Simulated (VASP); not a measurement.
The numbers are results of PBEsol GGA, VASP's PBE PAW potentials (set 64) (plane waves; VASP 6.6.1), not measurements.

The input files of a VASP run:

INCAR:
```
SYSTEM = HfTi3N4
PREC = Accurate
ENCUT = 520
EDIFF = 1E-7
NELM = 100
ALGO = Normal
LREAL = .FALSE.
LASPH = .TRUE.
ISMEAR = 0
SIGMA = 0.05
GGA = PS
LMAXMIX = 6
LWAVE = .FALSE.
LCHARG = .FALSE.
LORBIT = 11
ICHARG = 11
```

**KPOINTS**
```
k-points along high-symmetry lines
15
Line-mode
Reciprocal
  0.000000   0.000000   0.000000 ! GAMMA
  0.000000   0.500000   0.000000 ! X

  0.000000   0.500000   0.000000 ! X
  0.500000   0.500000   0.000000 ! M

  0.500000   0.500000   0.000000 ! M
  0.000000   0.000000   0.000000 ! GAMMA

  0.000000   0.000000   0.000000 ! GAMMA
  0.500000   0.500000   0.500000 ! R

  0.500000   0.500000   0.500000 ! R
  0.000000   0.500000   0.000000 ! X

  0.500000   0.500000   0.500000 ! R
  0.500000   0.500000   0.000000 ! M
```

POSCAR:
```
HfTi3N4
1.0
  4.2974890742   0.0000000000   0.0000000000
  0.0000000000   4.2974890742   0.0000000000
  0.0000000000   0.0000000000   4.2974890742
Ti N Hf
3 4 1
direct
  0.0000000000   0.0000000000   0.0000000000
  0.5000000000   0.5000000000   0.0000000000
  0.5000000000   0.0000000000   0.5000000000
  0.5000000000   0.5000000000   0.5000000000
  0.0000000000   0.0000000000   0.5000000000
  0.0000000000   0.5000000000   0.0000000000
  0.5000000000   0.0000000000   0.0000000000
  0.0000000000   0.5000000000   0.5000000000
```

POTCAR, in this order: Ti_sv N Hf_pv (PBE.64 set). Program: vasp_std. Read from the step before: CHGCAR.

Output of the run:

OUTCAR:
```
 ion  position               nearest neighbor table
   1  0.000  0.000  0.000-   5 2.15   6 2.15   7 2.15   5 2.15   6 2.15   7 2.15   8 3.04   8 3.04
                             8 3.04   8 3.04
   2  0.500  0.500  0.000-   4 2.15   6 2.15   7 2.15   4 2.15   7 2.15   6 2.15   8 3.04   8 3.04
                             8 3.04   8 3.04
   3  0.500  0.000  0.500-   4 2.15   5 2.15   7 2.15   7 2.15   4 2.15   5 2.15   8 3.04   8 3.04
                             8 3.04   8 3.04
   4  0.500  0.500  0.500-   2 2.15   3 2.15   8 2.15   2 2.15   3 2.15   8 2.15
   5  0.000  0.000  0.500-   1 2.15   3 2.15   8 2.15   1 2.15   8 2.15   3 2.15
   6  0.000  0.500  0.000-   1 2.15   2 2.15   8 2.15   8 2.15   1 2.15   2 2.15
   7  0.500  0.000  0.000-   1 2.15   2 2.15   3 2.15   3 2.15   2 2.15   1 2.15
   8  0.000  0.500  0.500-   4 2.15   5 2.15   6 2.15   6 2.15   5 2.15   4 2.15   1 3.04   2 3.04
                             1 3.04   1 3.04   3 3.04   2 3.04   1 3.04   2 3.04   3 3.04   3 3.04
  LATTYP: Found a simple cubic cell.
 ALAT       =     4.2974890742
 Subroutine PRICEL returns:
 Original cell was already a primitive cell.
 Subroutine GETGRP returns: Found 48 space group operations
The static configuration has the point symmetry D_4h.
 The point group associated with its full space group is O_h .
The dynamic configuration has the point symmetry D_4h.
 Subroutine INISYM returns: Found 48 space group operations
   k-points           NKPTS =     90   k-points in BZ     NKDIM =     90   number of bands    NBANDS=     39
   number of dos      NEDOS =    301   number of ions     NIONS =      8
   total plane-waves  NPLWV =  32768
   dimension x,y,z NGX =    32 NGY =   32 NGZ =   32
   dimension x,y,z NGXF=    64 NGYF=   64 NGZF=   64
   ions per type =               3   4   1
   PREC   = accura    normal or accurate (medium, high low for compatibility)
   ISTART =      0    job   : 0-new  1-cont  2-samecut
   ICHARG =     11    charge: 1-file 2-atom 10-const
   ISPIN  =      1    spin polarized calculation?
   LNONCOLLINEAR =      F non collinear calculations
   LSORBIT =      F    spin-orbit coupling
   INIWAV =      1    electr: 0-lowe 1-rand  2-diag
   ENCUT  =  520.0 eV  38.22 Ry    6.18 a.u.   7.99  7.99  7.99*2*pi/ulx,y,z
   NELM   =    100;   NELMIN=  2; NELMDL= -5     # of ELM steps
   EDIFF  = 0.1E-06   stopping-criterion for ELM
   LREAL  =      F    real-space projection
   NLSPLINE    = F    spline interpolate recip. space projectors
...
```

File OSZICAR:
```
       N       E                     dE             d eps       ncg     rms          rms(c)
DAV:   1     0.827999811813E+03    0.82800E+03   -0.33827E+04  7020   0.207E+03
DAV:   2     0.473963105510E+02   -0.78060E+03   -0.76083E+03  7069   0.607E+02
DAV:   3    -0.732500264826E+02   -0.12065E+03   -0.11611E+03 10658   0.190E+02
DAV:   4    -0.846437425046E+02   -0.11394E+02   -0.10964E+02 10330   0.537E+01
DAV:   5    -0.852157749805E+02   -0.57203E+00   -0.56051E+00 10291   0.107E+01
DAV:   6    -0.852303631439E+02   -0.14588E-01   -0.14577E-01 10256   0.170E+00
DAV:   7    -0.852307523999E+02   -0.38926E-03   -0.38916E-03 10349   0.269E-01
DAV:   8    -0.852307642145E+02   -0.11815E-04   -0.11813E-04 10347   0.393E-02
DAV:   9    -0.852307646933E+02   -0.47880E-06   -0.47803E-06  9453   0.673E-03
DAV:  10    -0.852307647172E+02   -0.23892E-07   -0.24654E-07  6619   0.125E-03
   1 F= -.85230765E+02 E0= -.85229918E+02  d E =-.169294E-02
```

**OUTCAR**
```
 val. band max:       10.4008244723   @ k =   0.2500   0.5000   0.2500

 cond. band min:      10.4725649119   @ k =   0.2857   0.2857   0.2857



 k-point     1 :       0.0000    0.0000    0.0000
  band No.  band energies     occupation
      1     -47.1199      2.00000
      2     -47.0358      2.00000
      3     -47.0358      2.00000
      4     -23.6817      2.00000
      5     -23.6817      2.00000
      6     -23.6817      2.00000
      7     -23.4499      2.00000
      8     -23.4499      2.00000
      9     -23.4499      2.00000
     10     -23.3316      2.00000
     11     -23.3316      2.00000
     12     -23.3316      2.00000
     13     -20.3307      2.00000
     14     -20.3307      2.00000
     15     -20.3307      2.00000
     16      -6.6971      2.00000
     17      -5.4939      2.00000
     18      -5.4939      2.00000
     19      -5.0446      2.00000
     20       4.8306      2.00000
     21       4.8306      2.00000
     22       4.8306      2.00000
     23       6.9813      2.00000
     24       6.9813      2.00000
     25       6.9813      2.00000
     26       7.2200      2.00000
     27       7.2200      2.00000
     28       7.2200      2.00000
     29       7.4791      2.00000
     30       7.4791      2.00000
     31       7.4791      2.00000
     32       8.2552      2.00000
     33       8.2552      2.00000
     34       8.2552      2.00000
     35       9.9101      2.00000
     36       9.9101      2.00000
     37       9.9101      2.00000
     38      11.1542      0.00000
     39      11.1542      0.00000

 k-point     2 :       0.0000    0.0357    0.0000
  band No.  band energies     occupation
      1     -47.1196      2.00000
      2     -47.0361      2.00000
      3     -47.0358      2.00000
      4     -23.6809      2.00000
      5     -23.6809      2.00000
      6     -23.6807      2.00000
      7     -23.4501      2.00000
      8     -23.4501      2.00000
      9     -23.4501      2.00000
     10     -23.3329      2.00000
...
```

HfTi3N4 is a metal in this run: the printed "val. band max" and "cond. band min" are only the levels just below and above the Fermi level among the sampled k-points, not the edges of a gap.

The density is held fixed in this step, so its total energy and stress have no physical meaning. Unless said otherwise, spin-orbit coupling is left out, though it shifts the bands of the heavy elements here.

The structure was generated: HfTi3N4 was put into an ordered model structure (Pm-3m), which need not be its known phase. It was relaxed first.
